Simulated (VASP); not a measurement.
Computed with PBE GGA with D3 dispersion (zero damping), VASP's PBE PAW potentials (set 64) (plane waves; VASP).

VASP input:

KPOINTS:
```
Automatic mesh
0
Gamma
6 6 6
0 0 0
```

INCAR:
```
ISIF = 3   ! ions, shape and volume
EDIFF = 1E-6
EDIFFG = -0.01   ! ionic stop
LWAVE = .False.
LCHARG = .False.
LMAXMIX = 4
NELM = 100   ! most electronic steps
LASPH = .True.
LREAL = .False.
PREC = Accurate
SIGMA = 0.05   ! width (eV)
ENCUT = 520   ! plane-wave cut-off (eV)
IBRION = 2   ! conjugate gradients
GGA = PE   ! PBE
IVDW = 11   ! D3, zero damping
ALGO = Normal   ! blocked Davidson
NSW = 60   ! most ionic steps
ISMEAR = 0
SYSTEM = TlBr
```

File POSCAR:
```
TlBr
1
    4.1053644230    -0.0000000000    -0.0000000000
    0.0000000000     4.1053644230    -0.0000000000
    0.0000000000     0.0000000000     4.1053644230
Tl Br
1 1
Direct
  0.0000000000   0.0000000000   0.0000000000
  0.5000000000   0.5000000000   0.5000000000
```

POTCAR, in this order: Tl_d Br (PBE.64 set). Program: vasp_std.

Output

OSZICAR:
```
       N       E                     dE             d eps       ncg     rms          rms(c)
DAV:   1     0.933204981362E+02    0.93320E+02   -0.97089E+03   584   0.122E+03
DAV:   2    -0.214745418239E+01   -0.95468E+02   -0.92594E+02   704   0.239E+02
DAV:   3    -0.585253207307E+01   -0.37051E+01   -0.37009E+01   608   0.421E+01
DAV:   4    -0.587345106703E+01   -0.20919E-01   -0.20918E-01   686   0.394E+00
DAV:   5    -0.587364677414E+01   -0.19571E-03   -0.19571E-03   620   0.370E-01    0.243E+00
DAV:   6    -0.557259952448E+01    0.30105E+00   -0.53386E-01   628   0.381E+00    0.140E+00
DAV:   7    -0.553882351137E+01    0.33776E-01   -0.16986E-01   578   0.192E+00    0.803E-01
DAV:   8    -0.553954208080E+01   -0.71857E-03   -0.21462E-02   602   0.103E+00    0.139E-01
DAV:   9    -0.553931552594E+01    0.22655E-03   -0.20864E-03   652   0.244E-01    0.889E-02
DAV:  10    -0.553950622447E+01   -0.19070E-03   -0.43563E-04   578   0.117E-01    0.261E-02
DAV:  11    -0.553950103945E+01    0.51850E-05   -0.41635E-05   644   0.453E-02    0.588E-03
DAV:  12    -0.553950216021E+01   -0.11208E-05   -0.33036E-06   548   0.123E-02    0.243E-03
DAV:  13    -0.553950229865E+01   -0.13844E-06   -0.21064E-07   322   0.318E-03
   1 F= -.60600902E+01 E0= -.60600902E+01  d E =-.606009E+01
```

**OUTCAR**
```
------------------------ aborting loop because EDIFF is reached ----------------------------------------
 Edisp (eV)   -0.52059
  FORCE on cell =-STRESS in cart. coord.  units (eV):
  Direction    XX          YY          ZZ          XY          YZ          ZX
  --------------------------------------------------------------------------------------
  Total      -0.01180    -0.01180    -0.01180     0.00000     0.00000    -0.00000
  in kB      -0.27334    -0.27334    -0.27334     0.00000     0.00000    -0.00000
  external pressure =       -0.27 kB  Pullay stress =        0.00 kB
  volume of cell :       69.19
      direct lattice vectors                 reciprocal lattice vectors
     4.105364423  0.000000000  0.000000000     0.243583735  0.000000000  0.000000000
     0.000000000  4.105364423  0.000000000     0.000000000  0.243583735  0.000000000
     0.000000000  0.000000000  4.105364423     0.000000000  0.000000000  0.243583735
  FREE ENERGIE OF THE ION-ELECTRON SYSTEM (eV)
  ---------------------------------------------------
  free  energy   TOTEN  =        -6.0600901819 eV

  energy  without entropy=       -6.0600901819  energy(sigma->0) =       -6.06009018

 reached required accuracy - stopping structural energy minimisation
```
(Selected blocks of OUTCAR.)

The compound is TlBr in the CsCl type structure. It was relaxed first, which changed the volume by +9 %. The start is the result of an earlier pass.
